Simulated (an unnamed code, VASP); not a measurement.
# Cross-check of MoS2 between VASP and the unnamed code, part 2 of 2

Aim: how closely do two programs agree when they are given the same cell, functional and k mesh? The cell is taken from a series of runs on this material, whose earlier steps may have relaxed, scaled, displaced or heated it; both programs get it as it stands.

VASP 6.6.1 and the unnamed code.

So far: The structure; the unnamed code: zone-centre phonons, PBEsol; VASP: zone-centre phonons, PBEsol.

## (3) VASP: zone-centre phonons, PBEsol (continued)

Level of this step: PBEsol, no spin polarisation; plane waves and PAW (Mo_sv, S) (VASP).

Numbers of over 12 decimals in the logs are rounded to 6 here.

OUTCAR, selected parts (step 3):

```text
ion  position               nearest neighbor table
   1  0.332  0.665  0.333-   2 2.38   3 2.38   2 2.39   2 2.39   3 2.39   3 2.39
   2  0.667  0.334  0.386-   1 2.38   1 2.39   1 2.39
   3  0.667  0.334  0.281-   1 2.38   1 2.39   1 2.39

  LATTYP: Found a base centered orthorhombic cell.
 ALAT       =     3.1406000642
 B/A-ratio  =     1.6974097914
 C/A-ratio  =     9.5523146490

 Subroutine GETGRP returns: Found  4 space group operations
 (whereof  2 operations were pure point group operations)

The static configuration has the point symmetry C_1h.
 The point group associated with its full space group is C_2v.

 Found     43 irreducible k-points:

   k-points           NKPTS =     43   k-points in BZ     NKDIM =     43   number of bands    NBANDS=     19

   dimension x,y,z NGX =    24 NGY =   24 NGZ =  224
   dimension x,y,z NGXF=    48 NGYF=   48 NGZF=  448

   ENCUT  =  500.0 eV  36.75 Ry    6.06 a.u.   5.73  5.64 54.70*2*pi/ulx,y,z

   NELECT =      26.0000    total number of electrons

 k-points in reciprocal lattice and weights: Automatic mesh
   0.00000000  0.00000000  0.00000000       0.007
   0.08333333  0.00000000  0.00000000       0.028
   0.16666667  0.00000000  0.00000000       0.028
   0.25000000  0.00000000  0.00000000       0.028
   0.33333333  0.00000000  0.00000000       0.028
   0.41666667  0.00000000  0.00000000       0.028
   0.50000000  0.00000000  0.00000000       0.014
   0.00000000  0.08333333  0.00000000       0.014
   0.08333333  0.08333333  0.00000000       0.028
[...]
0.16666667  0.41666667  0.00000000       0.014
   0.00000000  0.50000000  0.00000000       0.007

 average (electrostatic) potential at core
       1 -84.4102       2 -94.4624       3 -94.4624

  Total        0.3586656      1.5735979     -0.0239676      0.0000000      0.0000000      0.0000000
  in kB        2.2882162     10.0392465     -0.1529083      0.0000000      0.0000000      0.0000000
  external PRESSURE =       4.0581848 kB  Pullay stress =       0.0000000 kB

  energy-cutoff  :      500.00
  volume of cell :      251.13
      direct lattice vectors                 reciprocal lattice vectors
     3.140600064  0.000000000  0.000000000     0.318410488  0.187586103  0.000000000
    -1.570300032  2.665442650  0.000000000     0.000000000  0.375172206  0.000000000
     0.000000000  0.000000000 30.000000000     0.000000000  0.000000000  0.033333333

 POSITION                                       TOTAL-FORCE (eV/Angst)
 -----------------------------------------------------------------------------------
     -0.00000      1.77238     10.00000        -0.000000      0.000610      0.000000
      1.57030      0.89077     11.56941         0.000000     -0.000305     -0.000059
      1.57030      0.89077      8.43059         0.000000     -0.000305      0.000059
 -----------------------------------------------------------------------------------
    total drift:                                0.000000      0.000120      0.000017

 Eigenvectors and eigenvalues of the dynamical matrix
 ----------------------------------------------------

   1 f  =   14.280764 THz    89.728686 2PiTHz  476.355009 cm-1    59.060467 meV
             X         Y         Z           dx          dy          dz
     -0.000000  1.772381 10.000000     0.000000    0.000000   -0.632749
      1.570300  0.890771 11.569408    -0.000000    0.018194    0.547251
      1.570300  0.890771  8.430592    -0.000000   -0.018194    0.547251

   2 f  =   12.240637 THz    76.910190 2PiTHz  408.303699 cm-1    50.623184 meV
             X         Y         Z           dx          dy          dz
     -0.000000  1.772381 10.000000     0.000000   -0.147456   -0.000000
      1.570300  0.890771 11.569408    -0.000000    0.127666    0.687626
      1.570300  0.890771  8.430592    -0.000000    0.127666   -0.687626

   3 f  =   11.747562 THz    73.812108 2PiTHz  391.856482 cm-1    48.583990 meV
             X         Y         Z           dx          dy          dz
     -0.000000  1.772381 10.000000    -0.000000   -0.615684    0.000000
      1.570300  0.890771 11.569408     0.000000    0.532256   -0.164834
      1.570300  0.890771  8.430592     0.000000    0.532256    0.164834

   4 f  =   11.629450 THz    73.069989 2PiTHz  387.916693 cm-1    48.095519 meV
             X         Y         Z           dx          dy          dz
     -0.000000  1.772381 10.000000    -0.633267    0.000000   -0.000000
      1.570300  0.890771 11.569408     0.547254   -0.000000    0.000000
      1.570300  0.890771  8.430592     0.547254   -0.000000   -0.000000

   5 f  =    8.655313 THz    54.382937 2PiTHz  288.710173 cm-1    35.795483 meV
             X         Y         Z           dx          dy          dz
     -0.000000  1.772381 10.000000     0.000000    0.000000   -0.016278
      1.570300  0.890771 11.569408    -0.000000   -0.706873    0.014091
      1.570300  0.890771  8.430592     0.000000    0.706873    0.014091

   6 f  =    8.582049 THz    53.922605 2PiTHz  286.266343 cm-1    35.492487 meV
             X         Y         Z           dx          dy          dz
     -0.000000  1.772381 10.000000    -0.000000   -0.000000    0.000000
      1.570300  0.890771 11.569408     0.707107   -0.000000   -0.000000
      1.570300  0.890771  8.430592    -0.707107    0.000000    0.000000

   7 f/i=    0.000161 THz     0.001009 2PiTHz    0.005359 cm-1     0.000664 meV
             X         Y         Z           dx          dy          dz
     -0.000000  1.772381 10.000000     0.000000   -0.000000   -0.774186
      1.570300  0.890771 11.569408     0.000000   -0.000008   -0.447569
      1.570300  0.890771  8.430592     0.000000    0.000008   -0.447569

   8 f/i=    0.002821 THz     0.017723 2PiTHz    0.094090 cm-1     0.011666 meV
             X         Y         Z           dx          dy          dz
     -0.000000  1.772381 10.000000    -0.000000   -0.774073    0.000000
      1.570300  0.890771 11.569408    -0.000000   -0.447666    0.000118
      1.570300  0.890771  8.430592    -0.000000   -0.447666   -0.000118

   9 f/i=    0.004538 THz     0.028510 2PiTHz    0.151355 cm-1     0.018766 meV
             X         Y         Z           dx          dy          dz
     -0.000000  1.772381 10.000000     0.773933   -0.000000    0.000000
      1.570300  0.890771 11.569408     0.447787   -0.000000    0.000000
      1.570300  0.890771  8.430592     0.447787   -0.000000    0.000000

 ELASTIC MODULI CONTR FROM IONIC RELAXATION (kBar)
 Direction    XX          YY          ZZ          XY          YZ          ZX
 --------------------------------------------------------------------------------
 XX         -94.2482    -62.4324   -222.6691     -0.0000     -0.0000     -0.0000
 YY         -62.4324    -90.1762   -214.1001      0.0000     -0.0000     -0.0000
 ZZ        -222.6691   -214.1001   -616.9261     -0.0000     -0.0000     -0.0000
 XY          -0.0000      0.0000     -0.0000     -9.5576      0.0000     -0.0000
 YZ          -0.0000     -0.0000     -0.0000      0.0000   -329.2563     -0.0000
 ZX          -0.0000     -0.0000     -0.0000     -0.0000     -0.0000   -275.6984
 --------------------------------------------------------------------------------
```

## (4) Differences

Known differences besides the potentials themselves: fixed occupations in the unnamed code, narrow Gaussian smearing in VASP; the unnamed code cuts the interaction across the vacuum, VASP repeats the sheet with a dipole correction; the cutoff is 420 eV in the unnamed code and 500 eV in VASP; the unnamed code makes its cores anew for this functional, VASP keeps those of its PBE data sets. Total energies have different zeros and are not compared.

Compared:

```csv
quantity,unnamed code,VASP,difference
optical mode 1 (cm⁻¹),286.8,286.3,+0.18 %
optical mode 2 (cm⁻¹),289.2,288.7,+0.16 %
optical mode 3 (cm⁻¹),388.2,387.9,+0.06 %
optical mode 4 (cm⁻¹),392.2,391.9,+0.09 %
optical mode 5 (cm⁻¹),408.9,408.3,+0.16 %
optical mode 6 (cm⁻¹),476.3,476.4,-0.01 %
```

Modes are paired by rising frequency and degeneracy, not by their patterns, so a pair may still set unlike modes beside each other.

## (5) What came out

```yaml
r_m_s_difference_of_the_optical_zone_centre_modes_each_program_s_sorted_by_frequency_zone_centre_phonons_pbesol: 0.42 cm⁻¹
```

What this shows: The r.m.s. difference of the optical zone-centre modes, each program's sorted by frequency is 0.42 cm⁻¹ (zone-centre phonons, PBEsol). Such differences can come from data sets, numerical settings and the points named under the comparisons, not from the functional's error against experiment.

Run times and hardware (DFPT phonons, PBEsol, MoS2, 3 atoms, k-mesh 12×12×1), on shared hosts:

| program | cutoff | hardware | wall time |
| --- | --- | --- | --- |
| VASP | 500 eV | 2 MPI ranks of Intel Xeon Platinum 8488C (Sapphire Rapids) | not given |
| unnamed code | 420 eV | 4 threads of Intel Xeon Platinum 8488C (Sapphire Rapids) | 28 s |

[Lines on the potential files, build, host, timing and source positions are cut from VASP's logs without a mark.]

[Logs are printed without paths, hosts, clocks, repeated set-up lines and the standing remarks that a program may print on its own settings, such as how far it seeks lower states.]

[Hosts, paths, dates, database ids (printed as entryN), source tags and the programs' standing remarks are cut or masked in the printed files.]
